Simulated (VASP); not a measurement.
# LuPd2 (a cell with a defect) in VASP: single point with PBE

Aim: the single point of LuPd2 (a cell with a defect) with PBE.

All numbers are computed with VASP 6.6.1; they aren't measurements. Logs are shortened: lines on timing, memory, paths and dates and some standing lists are left out, and cuts for length are marked.

## Step 1: The crystal as given

The cell holds a defect, 3 atoms: a = 6.796 Å, b = 3.403 Å, c = 3.427 Å, α = 89.88°, β = 92.42°, γ = 89.16°.

The cell was built by a generator and needn't be a form met in nature.

## Step 2: Single point, PBE

Contents of INCAR:

```
PREC = Accurate
ENCUT = 520
EDIFF = 1E-6
ISMEAR = -1
SIGMA = 0.1
LREAL = False
LASPH = True
NELM = 100
ALGO = Normal
ISIF = 2
LWAVE = False
LCHARG = False
GGA = PE
NBANDS = 30
```

Contents of KPOINTS:

```
Automatic mesh
0
Gamma
  3 5 5
  0 0.5 0
```

Contents of POSCAR:

```
LuPd2
1.0
    6.7941750000      0.0497660000     -0.1442840000
    0.0248830000      3.4030300000      0.0038440000
   -0.0721420000      0.0038440000      3.4264810000
Pd Lu
2 1
Direct
    0.2369920000      0.4693100000      0.5361460000
    0.7514700000      0.5826680000      0.6002760000
    0.5249500000      0.0184800000      0.0471790000
```

Potentials or basis: VASP PAW PBE potentials, release 64 (Pd, Lu).

On the command line:

```console
$ cat potpaw_PBE.64/Pd/POTCAR potpaw_PBE.64/Lu/POTCAR > POTCAR
$ mpirun -np 1 vasp_std > vasp.out
```

OUTCAR:

```text
PREC = Accurate
   ENCUT = 520
   EDIFF = 1E-6
   ISMEAR = -1
   LREAL = False
   LASPH = True
   NELM = 100
   ISIF = 2
   GGA = PE

 ion  position               nearest neighbor table
   1  0.237  0.469  0.536-   3 2.98   3 3.03   3 3.20   3 3.24   2 3.33
   2  0.751  0.583  0.600-   3 2.66   3 2.80   3 2.95   3 3.08   1 3.33
   3  0.525  0.018  0.047-   2 2.66   2 2.80   2 2.95   1 2.98   1 3.03   2 3.08   1 3.20   1 3.24

  LATTYP: Found a triclinic cell.
 ALAT       =     7.4807365167
 B/A-ratio  =     0.4581423917
 C/A-ratio  =     0.4549181935
 COS(alpha) =     0.0020969598
 COS(beta)  =     0.0142320463
 COS(gamma) =     0.4197490301

  Lattice vectors:

 A1 = (  -6.7220330000,  -0.0536100000,  -3.2821970000)
 A2 = (   0.0721420000,  -0.0038440000,  -3.4264810000)
 A3 = (  -0.0248830000,  -3.4030300000,  -0.0038440000)

Analysis of symmetry for initial positions (statically):
=====================================================================
 Subroutine PRICEL returns:
 Original cell was already a primitive cell.

 Routine SETGRP: Setting up the symmetry group for a
 triclinic supercell.

 Subroutine GETGRP returns: Found  1 space group operations
 (whereof  1 operations were pure point group operations)
 out of a pool of  2 trial point group operations.

The static configuration has the point symmetry C_1 .

Analysis of symmetry for dynamics (positions and initial velocities):
=====================================================================
 Subroutine PRICEL returns:
 Original cell was already a primitive cell.

 Routine SETGRP: Setting up the symmetry group for a
 triclinic supercell.

 Subroutine GETGRP returns: Found  1 space group operations
 (whereof  1 operations were pure point group operations)
 out of a pool of  2 trial point group operations.

The dynamic configuration has the point symmetry C_1 .

 Subroutine INISYM returns: Found  1 space group operations
 (whereof  1 operations are pure point group operations),
 and found     1 'primitive' translations

----------------------------------------------------------------------------------------

                                     Primitive cell

  volume of cell :      79.1831

  direct lattice vectors                    reciprocal lattice vectors
     6.794175000  0.049766000 -0.144284000     0.147258685 -0.001080261  0.003101634
     0.024883000  3.403030000  0.003844000    -0.002160522  0.293871991 -0.000375169
    -0.072142000  0.003844000  3.426481000     0.006203267 -0.000375169  0.291975633

  length of vectors
     6.795889085  3.403123142  3.427242520     0.147295307  0.293880173  0.292041763

  position of ions in fractional coordinates (direct lattice)
     0.236992000  0.469310000  0.536146000
     0.751470000  0.582668000  0.600276000
     0.524950000  0.018480000  0.047179000

  ion indices of the primitive-cell ions
   primitive index   ion index
                 1           1
                 2           2
                 3           3

----------------------------------------------------------------------------------------

 KPOINTS: Automatic mesh

Automatic generation of k-mesh.
 Grid dimensions read from file:
 generate k-points for:    3    5    5

 Generating k-lattice:

  Cartesian coordinates                     Fractional coordinates (reciprocal lattice)
     0.049086228 -0.000360087  0.001033878     0.333333333 -0.000000000  0.000000000
    -0.000432104  0.058774398 -0.000075034    -0.000000000  0.200000000  0.000000000
     0.001240653 -0.000075034  0.058395127     0.000000000 -0.000000000  0.200000000

  Length of vectors
     0.049098436  0.058776035  0.058408353

  Shift w.r.t. Gamma in fractional coordinates (k-lattice)
     0.000000000  0.500000000  0.000000000

 Subroutine IBZKPT returns following result:
 ===========================================

 Found     38 irreducible k-points:

 Following reciprocal coordinates:
            Coordinates               Weight
 -0.000000  0.100000  0.000000      2.000000
  0.333333  0.100000 -0.000000      2.000000
 -0.333333  0.100000  0.000000      2.000000
 -0.000000  0.300000  0.000000      2.000000
  0.333333  0.300000  0.000000      2.000000
 -0.333333  0.300000 -0.000000      2.000000
[... 16 lines left out ...]
 -0.333333 -0.100000  0.200000      2.000000
  0.000000  0.100000  0.400000      2.000000
 [... further k-points ...]
   k-points           NKPTS =     38   k-points in BZ     NKDIM =     38   number of bands    NBANDS=     30
   number of dos      NEDOS =    301   number of ions     NIONS =      3
   total plane-waves  NPLWV =  42336
   dimension x,y,z NGX =    54 NGY =   28 NGZ =   28
   dimension x,y,z NGXF=   108 NGYF=   56 NGZF=   56
   ions per type =               2   1
   NGX,Y,Z   is equivalent  to a cutoff of  13.21, 13.68, 13.58 a.u.
   NGXF,Y,Z  is equivalent  to a cutoff of  26.42, 27.36, 27.16 a.u.
 SYSTEM =  unknown system
   PREC   = accura    normal or accurate (medium, high low for compatibility)
   ISTART =      0    job   : 0-new  1-cont  2-samecut
   ICHARG =      2    charge: 1-file 2-atom 10-const
   ISPIN  =      1    spin polarized calculation?
   LNONCOLLINEAR =      F non collinear calculations
   LSORBIT =      F    spin-orbit coupling
   LASPH  =      T    aspherical Exc in radial PAW
   ENCUT  =  520.0 eV  38.22 Ry    6.18 a.u.  12.64  6.33  6.37*2*pi/ulx,y,z
   NELM   =    100;   NELMIN=  2; NELMDL= -5     # of ELM steps
   EDIFF  = 0.1E-05   stopping-criterion for ELM
   LREAL  =      F    real-space projection
   EDIFFG = 0.1E-04   stopping-criterion for IOM
   NSW    =      0    number of steps for IOM
   IBRION =     -1    ionic relax: 0-MD 1-quasi-New 2-CG
   NFREE  =      0    steps in history (QN), initial steepest desc. (CG)
   ISIF   =      2    stress and relaxation
   ISYM   =      2    0-nonsym 1-usesym 2-fastsym
   POTIM  = 0.5000    time-step for ionic-motion
   TEBEG  =    0.0;   TEEND  =   0.0 temperature during run
   PSTRESS=    0.0 pullay stress
   NELECT =      45.0000    total number of electrons
   NUPDOWN=      -1.0000    fix difference up-down
   EMIN   =  10.00;   EMAX   =-10.00  energy-range for DOS
   EFERMI =   0.00;   METHOD = LEGACY
   ISMEAR =    -1;   SIGMA  =   0.10  broadening in eV -4-tet -1-fermi 0-gaus
   EFERMI_NEDOS =   21; number of points for ismear=-14 and -15
   IALGO  =     38    algorithm
   IMIX   =      4    mixing-type and parameters
     AMIX     =   0.40;   BMIX     =  1.00
     AMIX_MAG =   1.60;   BMIX_MAG =  1.00
  volume/ion in A,a.u.               =      26.39       178.12
  Fermi-wavevector in a.u.,A,eV,Ry     =   1.356026  2.562518 25.018494  1.838807
  Thomas-Fermi vector in A             =   2.483064
   LORBIT       =      0    0 simple, 1 ext, 2 COOP (PROOUT), +10 PAW based schemes
   GGA     = PE    functional components
   LHFCALC =     F    Hartree Fock is set to
   AEXX    =    0.0000 exact exchange contribution
   IVDW    =     0    specifies the selected vdW correction
   LEPSILON=     F    determine dielectric tensor
   LRPA    =     F    only Hartree local field effects (RPA)
 non-spin polarized calculation
  energy-cutoff  :      520.00
  volume of cell :       79.18
 maximum number of plane-waves:      2146
 NGX is ok and might be reduce to    50
   NGX = 25   NGY = 13   NGZ = 13

 number of electron      45.0000006 magnetization

 Free energy of the ion-electron system (eV)
  ---------------------------------------------------
  ext. energy  EPLUGINS =         0.00000000
  ---------------------------------------------------
  free energy    TOTEN  =       -15.51148177 eV

  energy without entropy =      -15.44484997  energy(sigma->0) =      -15.47816587

 E-fermi :   3.1778     XC(G=0): -10.0637

 val. band max:        3.1504576426   @ k =   0.3333  -0.3000   0.4000
 cond. band min:       3.2572316037   @ k =   0.3333   0.5000   0.0000
 fundamental gap:      0.1067739611
 Fermi energy:         3.1778460880

 k-point     1 :      -0.0000    0.1000    0.0000
  band No.  band energies     occupation
      1     -52.8749      2.00000
      2     -23.5760      2.00000
      3     -23.4438      2.00000
      4     -23.4060      2.00000
      5      -2.0829      2.00000
      6      -1.6165      2.00000
[... 22 lines left out ...]
     29       8.7886      0.00000
     30      11.3178      0.00000

 k-point     2 :       0.3333    0.1000   -0.0000
  band No.  band energies     occupation
      1     -52.8749      2.00000
      2     -23.5760      2.00000
      3     -23.4438      2.00000
      4     -23.4060      2.00000
      5      -1.9066      2.00000
      6      -1.6167      2.00000
[... 22 lines left out ...]
     29       8.8255      0.00000
     30      11.1363      0.00000

 k-point     3 :      -0.3333    0.1000    0.0000
  band No.  band energies     occupation
      1     -52.8749      2.00000
      2     -23.5760      2.00000
      3     -23.4438      2.00000
      4     -23.4060      2.00000
      5      -1.8939      2.00000
      6      -1.6166      2.00000
[... 22 lines left out ...]
     29       8.7916      0.00000
     30      11.2238      0.00000

 k-point     4 :      -0.0000    0.3000    0.0000
  band No.  band energies     occupation
      1     -52.8681      2.00000
      2     -23.6207      2.00000
      3     -23.5526      2.00000
      4     -23.3922      2.00000
      5      -1.6011      2.00000
      6      -1.5885      2.00000
[... 22 lines left out ...]
     29       8.3261      0.00000
     30       9.3672      0.00000

 k-point     5 :       0.3333    0.3000    0.0000
  band No.  band energies     occupation
      1     -52.8681      2.00000
      2     -23.6207      2.00000
      3     -23.5526      2.00000
      4     -23.3922      2.00000
      5      -1.6001      2.00000
      6      -1.5884      2.00000
[... 22 lines left out ...]
     29       8.3252      0.00000
     30       9.8794      0.00000
[... 526 lines left out ...]
     29       8.0638      0.00000
     30      10.1497      0.00000

 k-point    22 :       0.3333   -0.1000    0.2000
  band No.  band energies     occupation
      1     -52.8711      2.00000
      2     -23.5649      2.00000
      3     -23.5090      2.00000
      4     -23.4341      2.00000
      5      -1.6006      2.00000
      6      -1.5852      2.00000
[... 22 lines left out ...]
     29       8.7831      0.00000
     30      10.5246      0.00000

 k-point    23 :      -0.3333   -0.1000    0.2000
  band No.  band energies     occupation
      1     -52.8711      2.00000
      2     -23.5649      2.00000
      3     -23.5090      2.00000
      4     -23.4341      2.00000
      5      -1.6011      2.00000
      6      -1.5854      2.00000
[... 22 lines left out ...]
     29       8.6567      0.00000
     30      10.8312      0.00000

 k-point    24 :       0.0000    0.1000    0.4000
  band No.  band energies     occupation
      1     -52.8650      2.00000
      2     -23.6696      2.00000
      3     -23.5463      2.00000
      4     -23.4204      2.00000
      5      -1.6021      2.00000
      6      -1.5862      2.00000
[... 22 lines left out ...]
     29       8.7136      0.00000
     30       9.5972      0.00000

 [... further k-points ...]
[... 5 lines left out ...]
  --------------------------------------------------------------------------------------
  -------------------------------------------------------------------------------------
  Total       -5.0552751     -3.0745398     -2.4675569     -1.1610022      0.1490304     -0.4411493
  in kB     -102.2875416    -62.2096935    -49.9281103    -23.4915121      3.0154555     -8.9261374
  external PRESSURE =     -71.4751151 kB  Pullay stress =       0.0000000 kB

 VOLUME and BASIS-vectors are now :
 -----------------------------------------------------------------------------
  energy-cutoff  :      520.00
  volume of cell :       79.18
      direct lattice vectors                 reciprocal lattice vectors
     6.794175000  0.049766000 -0.144284000     0.147258685 -0.001080261  0.003101634
     0.024883000  3.403030000  0.003844000    -0.002160522  0.293871991 -0.000375169
    -0.072142000  0.003844000  3.426481000     0.006203267 -0.000375169  0.291975633

 POSITION                                       TOTAL-FORCE (eV/Angst)
 -----------------------------------------------------------------------------------
      1.58316      1.61093      1.80470         0.654551      0.212227      0.037168
      5.07681      2.02254      1.95065         0.451678     -0.678173     -0.358064
      3.56366      0.08919      0.08599        -1.106228      0.465946      0.320896
 -----------------------------------------------------------------------------------
    total drift:                                0.000126      0.000234     -0.000174

  FREE ENERGIE OF THE ION-ELECTRON SYSTEM (eV)
  ---------------------------------------------------
  free  energy   TOTEN  =       -15.5114817720 eV

  energy  without entropy=      -15.4448499658  energy(sigma->0) =      -15.47816587
```

Run time: 62 s. Hardware: 1 thread of Intel Xeon 6975P-C (Granite Rapids), shared host; peak memory 0.26 GiB.

Results:

| Item | Value |
| --- | --- |
| Free energy | -15.5115 eV |
| Pressure | -7.1 GPa |
| Largest force | 1.243 eV/Å |
| Band gap on the k mesh | none (metal or under the smearing width) |

Forces on the atoms (eV/Å):
```
Pd   0.655  0.212  0.037
Pd   0.452 -0.678 -0.358
Lu  -1.106  0.466  0.321
```

Stress tensor (GPa, compression positive):
```
-10.23  -2.35  -0.89
 -2.35  -6.22   0.30
 -0.89   0.30  -4.99
```

Caveat: the k mesh is coarse (spacing up to 0.37 Å⁻¹), so the values aren't converged.
